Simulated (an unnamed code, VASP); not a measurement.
# Cross-check of TiPt (Pt-Ti-Ti-Pt stack, (100) layers) between VASP and the unnamed code, part 2 of 3

One calculation is typed for both programs; each brings its own data sets. How far apart do they land? The cell is taken from a series of runs on this material, whose earlier steps may have relaxed, scaled, displaced or heated it; both programs get it as it stands.

VASP 6.6.1 and the unnamed code.

So far: The starting structure; VASP: zone-centre phonons, PBEsol.

### Step 2. VASP: zone-centre phonons, PBEsol (continued)

Level of this step: PBEsol; plane waves and PAW (Pt, Ti_sv) (VASP).

From OUTCAR (step 2):

```text
ion  position               nearest neighbor table
   1  0.000  0.000  0.167-   3 2.58   3 2.58   3 2.58   3 2.58
   2  0.500  0.500  0.308-   4 2.58   4 2.58   4 2.58   4 2.58
   3  0.500  0.500  0.210-   1 2.58   1 2.58   1 2.58   1 2.58   4 2.87   4 2.87   4 2.87   4 2.87

  LATTYP: Found a simple tetragonal cell.
 ALAT       =     2.9231735769
 C/A-ratio  =    12.3837235943

 Subroutine GETGRP returns: Found 16 space group operations
 (whereof  8 operations were pure point group operations)

The static configuration has the point symmetry C_4v.
 The point group associated with its full space group is D_4h.

 Found     10 irreducible k-points:

   k-points           NKPTS =     10   k-points in BZ     NKDIM =     10   number of bands    NBANDS=     28

   dimension x,y,z NGX =    24 NGY =   24 NGZ =  270
   dimension x,y,z NGXF=    48 NGYF=   48 NGZF=  540

   ENCUT  =  500.0 eV  36.75 Ry    6.06 a.u.   5.33  5.33 66.00*2*pi/ulx,y,z

   NELECT =      44.0000    total number of electrons

 k-points in reciprocal lattice and weights: Automatic mesh
   0.00000000  0.00000000  0.00000000       0.028
   0.16666667  0.00000000  0.00000000       0.111
   0.33333333  0.00000000  0.00000000       0.111
   0.50000000  0.00000000  0.00000000       0.056
   0.16666667  0.16666667  0.00000000       0.111
   0.33333333  0.16666667  0.00000000       0.222
   0.50000000  0.16666667  0.00000000       0.111
   0.33333333  0.33333333  0.00000000       0.111
   0.50000000  0.33333333  0.00000000       0.111
   0.50000000  0.50000000  0.00000000       0.028

 average (electrostatic) potential at core
       1 -75.7349       2 -75.7349       3 -82.5059       4 -82.5059

  Total       -0.2342474     -0.2342474     -0.0506170      0.0000000      0.0000000      0.0000000
  in kB       -1.2133057     -1.2133057     -0.2621754      0.0000000      0.0000000      0.0000000
  external PRESSURE =      -0.8962622 kB  Pullay stress =       0.0000000 kB

  energy-cutoff  :      500.00
  volume of cell :      309.33
      direct lattice vectors                 reciprocal lattice vectors
     2.923173577  0.000000000  0.000000000     0.342093952  0.000000000  0.000000000
     0.000000000  2.923173577  0.000000000     0.000000000  0.342093952  0.000000000
     0.000000000  0.000000000 36.199773595     0.000000000  0.000000000  0.027624482

 POSITION                                       TOTAL-FORCE (eV/Angst)
 -----------------------------------------------------------------------------------
      0.00000      0.00000      6.05079        -0.000000     -0.000000     -0.096337
      1.46159      1.46159     11.14910         0.000000      0.000000      0.096337
      1.46159      1.46159      7.60158        -0.000000      0.000000      0.249052
      0.00000      0.00000      9.59831         0.000000      0.000000     -0.249052
 -----------------------------------------------------------------------------------
    total drift:                                0.000000      0.000000     -0.000008

 Eigenvectors and eigenvalues of the dynamical matrix
 ----------------------------------------------------

   1 f  =    8.984234 THz    56.449607 2PiTHz  299.681790 cm-1    37.155790 meV
             X         Y         Z           dx          dy          dz
      0.000000  0.000000  6.050787    -0.000000   -0.000000    0.173344
      1.461587  1.461587 11.149103     0.000000    0.000000   -0.173344
      1.461587  1.461587  7.601583     0.000000    0.000000   -0.685530
      0.000000  0.000000  9.598307    -0.000000   -0.000000    0.685530

   2 f  =    7.605133 THz    47.784463 2PiTHz  253.679945 cm-1    31.452290 meV
             X         Y         Z           dx          dy          dz
      0.000000  0.000000  6.050787     0.112240   -0.055650    0.000000
      1.461587  1.461587 11.149103    -0.112240    0.055650   -0.000000
      1.461587  1.461587  7.601583    -0.623490    0.309137    0.000000
      0.000000  0.000000  9.598307     0.623490   -0.309137    0.000000

   3 f  =    7.605133 THz    47.784463 2PiTHz  253.679945 cm-1    31.452290 meV
             X         Y         Z           dx          dy          dz
      0.000000  0.000000  6.050787    -0.055650   -0.112240    0.000000
      1.461587  1.461587 11.149103     0.055650    0.112240   -0.000000
      1.461587  1.461587  7.601583     0.309137    0.623490    0.000000
      0.000000  0.000000  9.598307    -0.309137   -0.623490   -0.000000

   4 f  =    6.108006 THz    38.377732 2PiTHz  203.741143 cm-1    25.260671 meV
             X         Y         Z           dx          dy          dz
      0.000000  0.000000  6.050787     0.000000    0.000000    0.313592
      1.461587  1.461587 11.149103     0.000000    0.000000    0.313592
      1.461587  1.461587  7.601583    -0.000000   -0.000000   -0.633767
      0.000000  0.000000  9.598307    -0.000000   -0.000000   -0.633767

   5 f  =    5.127697 THz    32.218270 2PiTHz  171.041557 cm-1    21.206441 meV
             X         Y         Z           dx          dy          dz
      0.000000  0.000000  6.050787    -0.291056   -0.114897    0.000000
      1.461587  1.461587 11.149103    -0.291056   -0.114897   -0.000000
      1.461587  1.461587  7.601583     0.589809    0.232832   -0.000000
      0.000000  0.000000  9.598307     0.589809    0.232832   -0.000000

   6 f  =    5.127697 THz    32.218270 2PiTHz  171.041557 cm-1    21.206441 meV
             X         Y         Z           dx          dy          dz
      0.000000  0.000000  6.050787     0.114897   -0.291056   -0.000000
      1.461587  1.461587 11.149103     0.114897   -0.291056    0.000000
      1.461587  1.461587  7.601583    -0.232832    0.589809   -0.000000
      0.000000  0.000000  9.598307    -0.232832    0.589809    0.000000

   7 f  =    2.264390 THz    14.227582 2PiTHz   75.531920 cm-1     9.364760 meV
             X         Y         Z           dx          dy          dz
      0.000000  0.000000  6.050787    -0.000000   -0.000000   -0.685530
      1.461587  1.461587 11.149103    -0.000000    0.000000    0.685530
      1.461587  1.461587  7.601583    -0.000000   -0.000000   -0.173344
      0.000000  0.000000  9.598307    -0.000000   -0.000000    0.173344

   8 f  =    1.817274 THz    11.418266 2PiTHz   60.617719 cm-1     7.515636 meV
             X         Y         Z           dx          dy          dz
      0.000000  0.000000  6.050787    -0.531661    0.449046   -0.000000
      1.461587  1.461587 11.149103     0.531661   -0.449046    0.000000
      1.461587  1.461587  7.601583    -0.095709    0.080837   -0.000000
      0.000000  0.000000  9.598307     0.095709   -0.080837    0.000000

   9 f  =    1.817274 THz    11.418266 2PiTHz   60.617719 cm-1     7.515636 meV
             X         Y         Z           dx          dy          dz
      0.000000  0.000000  6.050787    -0.449046   -0.531661   -0.000000
      1.461587  1.461587 11.149103     0.449046    0.531661   -0.000000
      1.461587  1.461587  7.601583    -0.080837   -0.095709   -0.000000
      0.000000  0.000000  9.598307     0.080837    0.095709   -0.000000

  10 f/i=    0.002993 THz     0.018808 2PiTHz    0.099847 cm-1     0.012379 meV
             X         Y         Z           dx          dy          dz
      0.000000  0.000000  6.050787     0.000000   -0.000000    0.633767
      1.461587  1.461587 11.149103     0.000000   -0.000000    0.633767
      1.461587  1.461587  7.601583     0.000000   -0.000000    0.313592
      0.000000  0.000000  9.598307     0.000000   -0.000000    0.313592

  11 f/i=    0.007999 THz     0.050257 2PiTHz    0.266808 cm-1     0.033080 meV
             X         Y         Z           dx          dy          dz
      0.000000  0.000000  6.050787     0.036421   -0.633055   -0.000000
      1.461587  1.461587 11.149103     0.036421   -0.633055   -0.000000
      1.461587  1.461587  7.601583     0.017973   -0.312397   -0.000000
      0.000000  0.000000  9.598307     0.017973   -0.312397   -0.000000

  12 f/i=    0.007999 THz     0.050257 2PiTHz    0.266808 cm-1     0.033080 meV
             X         Y         Z           dx          dy          dz
      0.000000  0.000000  6.050787     0.633055    0.036421   -0.000000
      1.461587  1.461587 11.149103     0.633055    0.036421   -0.000000
      1.461587  1.461587  7.601583     0.312397    0.017973   -0.000000
      0.000000  0.000000  9.598307     0.312397    0.017973   -0.000000

 ELASTIC MODULI CONTR FROM IONIC RELAXATION (kBar)
 Direction    XX          YY          ZZ          XY          YZ          ZX
 --------------------------------------------------------------------------------
 XX        -254.7245   -254.7245   -263.3352      0.0000     -0.0000      0.0000
 YY        -254.7245   -254.7245   -263.3352      0.0000     -0.0000      0.0000
 ZZ        -263.3352   -263.3352   -300.1720      0.0000     -0.0000      0.0000
 XY           0.0000      0.0000      0.0000      0.0000      0.0000      0.0000
 YZ          -0.0000     -0.0000     -0.0000      0.0000   -129.5797     -0.0000
 ZX           0.0000      0.0000      0.0000      0.0000     -0.0000   -192.3553
 --------------------------------------------------------------------------------
```

(Continued in part 3 of 3.)

[Lines on the potential files, build, host, timing and source positions are cut from VASP's logs without a mark.]

[Logs are printed without paths, hosts, clocks, repeated set-up lines and the standing remarks that a program may print on its own settings, such as how far it seeks lower states.]

[Hosts, paths, dates, database ids (printed as entryN), source tags and the programs' standing remarks are cut or masked in the printed files.]

[VASP runs that did not converge can be left out without a line of their own.]
